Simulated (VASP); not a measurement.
# CeFe2S4 (R-3m) in VASP: single point with PBE

Aim: the single point of CeFe2S4 with PBE.

Program: VASP 6.6.1. These are calculated values, not measurements. Logs are shortened: lines on timing, memory, paths and dates and some standing lists are left out, and cuts for length are marked.

### Step 1. The crystal as given

It takes space group R-3m (No. 166, trigonal). Conventional cell: a = 3.891 Å, b = 3.891 Å, c = 38.864 Å, α = 90.00°, β = 90.00°, γ = 120.00°. Ce (site symmetry -3m) has 6 S at 2.70 Å as nearest neighbours. Fe (site symmetry 3m) is surrounded by 4 S at 2.20 to 2.33 Å. S (site symmetry 3m) has 4 Fe at 2.20 to 2.33 Å as nearest neighbours. S (site symmetry 3m) is surrounded by 3 Ce at 2.70 Å.

The cell was built by a generator and needn't be a form met in nature.

### Step 2. Single point, PBE, collinear spin, typed start

INCAR

```
  PREC = Accurate
  ENCUT = 520
  EDIFF = 1E-6
  ISMEAR = -1
  SIGMA = 0.1
  LREAL = False
  LASPH = True
  NELM = 150
  ALGO = Normal
  ISIF = 2
  LWAVE = False
  LCHARG = False
  ISPIN = 2
  MAGMOM = 0.3 -3.2 3.2 0 0 0 0
  LORBIT = 11
  LMAXMIX = 6
  GGA = PE
  NBANDS = 39
```

KPOINTS

```
regular mesh
0
Gamma
  5 5 5
```

POSCAR

```
CeFe2S4
1.0
    3.8913245558      0.0000002703      0.0000000637
   -1.9456625120      3.3699857846     -0.0000006975
   -0.0000000561     -2.2466547212     12.9547211743
Ce Fe S
1 2 4
Direct
   -0.0000060642     -0.0000121284     -0.0000181926
    0.1868203162      0.3736406324      0.5604609486
    0.8131890207      0.6263780413      0.4395670620
    0.1302040243      0.2604080486      0.3906120729
    0.8698054767      0.7396109534      0.6094164301
    0.2947093398      0.5894186795      0.8841280193
    0.7052778866      0.4105557731      0.1158336597
```

Potentials or basis: VASP PAW PBE potentials, release 64 (Ce, Fe, S).

The run is started by

```console
$ cat potpaw_PBE.64/Ce/POTCAR potpaw_PBE.64/Fe/POTCAR potpaw_PBE.64/S/POTCAR > POTCAR
$ mpirun -np 1 vasp_std > vasp.out
```

OUTCAR:

```text
PREC = Accurate
   ENCUT = 520
   EDIFF = 1E-6
   ISMEAR = -1
   LREAL = False
   LASPH = True
   NELM = 150
   ISIF = 2
   ISPIN = 2
   LORBIT = 11
   GGA = PE

 ion  position               nearest neighbor table
   1  1.000  1.000  1.000-   7 2.70   7 2.70   7 2.70   6 2.70   6 2.70   6 2.70
   2  0.187  0.374  0.560-   4 2.20   5 2.33   5 2.33   5 2.33   3 2.74   3 2.74   3 2.74
   3  0.813  0.626  0.440-   5 2.20   4 2.33   4 2.33   4 2.33   2 2.74   2 2.74   2 2.74
   4  0.130  0.260  0.391-   2 2.20   3 2.33   3 2.33   3 2.33
   5  0.870  0.740  0.609-   3 2.20   2 2.33   2 2.33   2 2.33
   6  0.295  0.589  0.884-   1 2.70   1 2.70   1 2.70
   7  0.705  0.411  0.116-   1 2.70   1 2.70   1 2.70

  LATTYP: Found a trigonal (rhomboedric) cell.
 ALAT       =    13.1480895243
 COS(alpha) =     0.9562034795

  Lattice vectors:

 A1 = (  -0.0000000561,  -2.2466547212,  12.9547211743)
 A2 = (   1.9456619877,   1.1233313337,  12.9547205405)
 A3 = (  -1.9456625681,   1.1233310634,  12.9547204768)

Analysis of symmetry for initial positions (statically):
=====================================================================
 Subroutine PRICEL returns:
 Original cell was already a primitive cell.

 Routine SETGRP: Setting up the symmetry group for a
 trigonal (rhombohedral) supercell.

 Subroutine GETGRP returns: Found  6 space group operations
 (whereof  6 operations were pure point group operations)
 out of a pool of 12 trial point group operations.

The static configuration has the point symmetry C_3v.

Analysis of symmetry for dynamics (positions and initial velocities):
=====================================================================
 Subroutine PRICEL returns:
 Original cell was already a primitive cell.

 Routine SETGRP: Setting up the symmetry group for a
 trigonal (rhombohedral) supercell.

 Subroutine GETGRP returns: Found  6 space group operations
 (whereof  6 operations were pure point group operations)
 out of a pool of 12 trial point group operations.

The dynamic configuration has the point symmetry C_3v.

Analysis of structural, dynamic, and magnetic symmetry:
=====================================================================
 Subroutine PRICEL returns:
 Original cell was already a primitive cell.

 Routine SETGRP: Setting up the symmetry group for a
 trigonal (rhombohedral) supercell.

 Subroutine GETGRP returns: Found  6 space group operations
 (whereof  6 operations were pure point group operations)
 out of a pool of 12 trial point group operations.

The overall configuration has the point symmetry C_3v.

 Subroutine INISYM returns: Found  6 space group operations
 (whereof  6 operations are pure point group operations),
 and found     1 'primitive' translations

----------------------------------------------------------------------------------------

                                     Primitive cell

  volume of cell :     169.8844

  direct lattice vectors                    reciprocal lattice vectors
     3.891324556  0.000000270  0.000000064     0.256981895  0.148368595  0.025730621
    -1.945662512  3.369985785 -0.000000697    -0.000000021  0.296737155  0.051461233
    -0.000000056 -2.246654721 12.954721174    -0.000000001  0.000000015  0.077191938

  length of vectors
     3.891324556  3.891324556 13.148089524     0.297850632  0.301166395  0.077191938

  position of ions in fractional coordinates (direct lattice)
     0.999993936  0.999987872  0.999981807
     0.186820316  0.373640632  0.560460949
     0.813189021  0.626378041  0.439567062
     0.130204024  0.260408049  0.390612073
     0.869805477  0.739610953  0.609416430
     0.294709340  0.589418679  0.884128019
     0.705277887  0.410555773  0.115833660

  ion indices of the primitive-cell ions
   primitive index   ion index
                 1           1
[... 53 lines left out ...]
  0.200000 -0.000000  0.400000      6.000000
   k-points           NKPTS =     19   k-points in BZ     NKDIM =     19   number of bands    NBANDS=     39
   number of dos      NEDOS =    301   number of ions     NIONS =      7
   total plane-waves  NPLWV =  88200
   dimension x,y,z NGX =    30 NGY =   30 NGZ =   98
   dimension x,y,z NGXF=    60 NGYF=   60 NGZF=  196
   ions per type =               1   2   4
   NGX,Y,Z   is equivalent  to a cutoff of  12.82, 12.82, 12.39 a.u.
   NGXF,Y,Z  is equivalent  to a cutoff of  25.63, 25.63, 24.78 a.u.
 SYSTEM =  unknown system
   PREC   = accura    normal or accurate (medium, high low for compatibility)
   ISTART =      0    job   : 0-new  1-cont  2-samecut
   ICHARG =      2    charge: 1-file 2-atom 10-const
   ISPIN  =      2    spin polarized calculation?
   LNONCOLLINEAR =      F non collinear calculations
   LSORBIT =      F    spin-orbit coupling
   LASPH  =      T    aspherical Exc in radial PAW
   ENCUT  =  520.0 eV  38.22 Ry    6.18 a.u.   7.24  7.24 24.45*2*pi/ulx,y,z
   NELM   =    150;   NELMIN=  2; NELMDL= -5     # of ELM steps
   EDIFF  = 0.1E-05   stopping-criterion for ELM
   LREAL  =      F    real-space projection
   EDIFFG = 0.1E-04   stopping-criterion for IOM
   NSW    =      0    number of steps for IOM
   IBRION =     -1    ionic relax: 0-MD 1-quasi-New 2-CG
   NFREE  =      0    steps in history (QN), initial steepest desc. (CG)
   ISIF   =      2    stress and relaxation
   ISYM   =      2    0-nonsym 1-usesym 2-fastsym
   POTIM  = 0.5000    time-step for ionic-motion
   TEBEG  =    0.0;   TEEND  =   0.0 temperature during run
   PSTRESS=    0.0 pullay stress
   NELECT =      52.0000    total number of electrons
   NUPDOWN=      -1.0000    fix difference up-down
   EMIN   =  10.00;   EMAX   =-10.00  energy-range for DOS
   EFERMI =   0.00;   METHOD = LEGACY
   ISMEAR =    -1;   SIGMA  =   0.10  broadening in eV -4-tet -1-fermi 0-gaus
   EFERMI_NEDOS =   21; number of points for ismear=-14 and -15
   IALGO  =     38    algorithm
   IMIX   =      4    mixing-type and parameters
     AMIX     =   0.40;   BMIX     =  1.00
     AMIX_MAG =   1.60;   BMIX_MAG =  1.00
  volume/ion in A,a.u.               =      24.27       163.78
  Fermi-wavevector in a.u.,A,eV,Ry     =   1.103294  2.084924 16.561808  1.217259
  Thomas-Fermi vector in A             =   2.239750
   LORBIT       =     11    0 simple, 1 ext, 2 COOP (PROOUT), +10 PAW based schemes
   GGA     = PE    functional components
   LHFCALC =     F    Hartree Fock is set to
   AEXX    =    0.0000 exact exchange contribution
   IVDW    =     0    specifies the selected vdW correction
   LEPSILON=     F    determine dielectric tensor
   LRPA    =     F    only Hartree local field effects (RPA)
 spin polarized calculation
  energy-cutoff  :      520.00
  volume of cell :      169.88
 maximum number of plane-waves:      4603
 NGX is ok and might be reduce to    30
   NGX = 15   NGY = 15   NGZ = 49

 number of electron      52.0000002 magnetization       0.0148786

 number of electron      52.0000002 magnetization      -0.0008450

 Free energy of the ion-electron system (eV)
  ---------------------------------------------------
  ext. energy  EPLUGINS =         0.00000000
  ---------------------------------------------------
  free energy    TOTEN  =       -45.06669095 eV

  energy without entropy =      -44.82562349  energy(sigma->0) =      -44.94615722

 E-fermi :   3.2801     XC(G=0):  -8.9078

 val. band max:        3.1273758214   @ k =  -0.4000   0.0000   0.2000
 cond. band min:       3.3268135181   @ k =   0.2000  -0.0000   0.4000
 fundamental gap:      0.1994376966
 Fermi energy:         3.2800856368

 spin component 1

 k-point     1 :       0.0000    0.0000    0.0000
  band No.  band energies     occupation
      1     -30.9419      1.00000
      2     -14.1610      1.00000
      3     -13.4118      1.00000
      4     -13.4118      1.00000
      5     -11.0373      1.00000
      6     -10.2282      1.00000
[... 768 lines left out ...]
     37       4.9157      0.00000
     38       5.8726      0.00000
 Fermi energy:         3.2800856368

 spin component 2

 k-point     1 :       0.0000    0.0000    0.0000
  band No.  band energies     occupation
      1     -30.9422      1.00000
      2     -14.1611      1.00000
      3     -13.4121      1.00000
      4     -13.4121      1.00000
      5     -11.0373      1.00000
      6     -10.2282      1.00000
[... 768 lines left out ...]
     37       4.9157      0.00000
     38       5.8725      0.00000
 [bands above 38 left out]

------------------------ aborting loop because EDIFF is reached ----------------------------------------

  FORCE on cell =-STRESS in cart. coord.  units (eV):
  Direction    XX          YY          ZZ          XY          YZ          ZX
  --------------------------------------------------------------------------------------
  -------------------------------------------------------------------------------------
  Total        0.0281632      0.0281632      0.0340603     -0.0000000      0.0000000     -0.0000000
  in kB        0.2656071      0.2656071      0.3212221     -0.0000000      0.0000000     -0.0000000
  external PRESSURE =       0.2841455 kB  Pullay stress =       0.0000000 kB

 VOLUME and BASIS-vectors are now :
 -----------------------------------------------------------------------------
  energy-cutoff  :      520.00
  volume of cell :      169.88
      direct lattice vectors                 reciprocal lattice vectors
     3.891324556  0.000000270  0.000000064     0.256981895  0.148368595  0.025730621
    -1.945662512  3.369985785 -0.000000697    -0.000000021  0.296737155  0.051461233
    -0.000000056 -2.246654721 12.954721174    -0.000000001  0.000000015  0.077191938

 POSITION                                       TOTAL-FORCE (eV/Angst)
 -----------------------------------------------------------------------------------
      1.94566      1.12333     12.95448         0.000000     -0.000000     -0.000098
     -0.00000      0.00000      7.26062        -0.000000      0.000000      0.002965
      1.94566      1.12333      5.69447         0.000000     -0.000000     -0.002805
     -0.00000      0.00000      5.06027         0.000000     -0.000000     -0.018813
      1.94566      1.12333      7.89482        -0.000000      0.000000      0.018672
     -0.00000      0.00000     11.45363        -0.000000      0.000000      0.004223
      1.94566      1.12333      1.50059         0.000000     -0.000000     -0.004144
 -----------------------------------------------------------------------------------
    total drift:                               -0.000000     -0.000000     -0.000091

  FREE ENERGIE OF THE ION-ELECTRON SYSTEM (eV)
  ---------------------------------------------------
  free  energy   TOTEN  =       -45.0666909548 eV

  energy  without entropy=      -44.8256234901  energy(sigma->0) =      -44.94615722

 total charge

# of ion       s       p       d       f       tot
--------------------------------------------------
    1        2.039   5.759   0.914   0.966   9.678
    2        0.378   0.451   6.248   0.000   7.078
    3        0.378   0.451   6.248   0.000   7.077
    4        1.337   2.343   0.000   0.000   3.680
    5        1.337   2.343   0.000   0.000   3.680
    6        1.350   2.408   0.000   0.000   3.759
    7        1.350   2.408   0.000   0.000   3.758
--------------------------------------------------
tot          8.170  16.164  13.410   0.966  38.711

 magnetization (x)

# of ion       s       p       d       f       tot
--------------------------------------------------
    1        0.000   0.000  -0.000  -0.000  -0.000
    2       -0.024  -0.052  -2.470   0.000  -2.546
    3        0.024   0.052   2.470   0.000   2.546
    4        0.006   0.002   0.000   0.000   0.008
    5       -0.006  -0.002   0.000   0.000  -0.008
    6       -0.000  -0.000   0.000   0.000  -0.000
    7        0.000   0.000   0.000   0.000   0.000
--------------------------------------------------
tot         -0.000   0.000   0.000  -0.000  -0.000
```

It took 11 min on 1 thread of Intel Xeon 6975P-C (Granite Rapids), shared host; peak memory 0.49 GiB.

What came out:

```
Free energy                                           : -45.0667 eV
Pressure                                              : 0.0 GPa
Largest force                                         : 0.019 eV/Å
Band gap on the k mesh                                : none (metal or under the smearing width)
Net moment                                            : 0.00 μB per cell
Site moments                                          : Ce -0.00; Fe -2.55, +2.55; S +0.01, -0.01, -0.00, +0.00 μB
Valence electrons inside the program's atomic spheres : Ce 9.68; Fe 7.08; S 3.68, 3.76
```

Forces in eV/Å, atoms in the order of the input:
```
Ce   0.000  0.000  0.000
Fe   0.000  0.000  0.003
Fe   0.000  0.000 -0.003
S    0.000  0.000 -0.019
S    0.000  0.000  0.019
S    0.000  0.000  0.004
S    0.000  0.000 -0.004
```

Caveat: the k mesh is coarse (spacing up to 0.38 Å⁻¹), so the values aren't converged; the magnetic or orbital state may not be the lowest; spin-orbit coupling is left out, which moves the levels of the heavy elements; this functional lacks dispersion, which binds the layers, so the pressure and a relaxed spacing across them are unreliable; without U or exact exchange the f levels are misplaced, which can close gaps and shift moments and volumes.
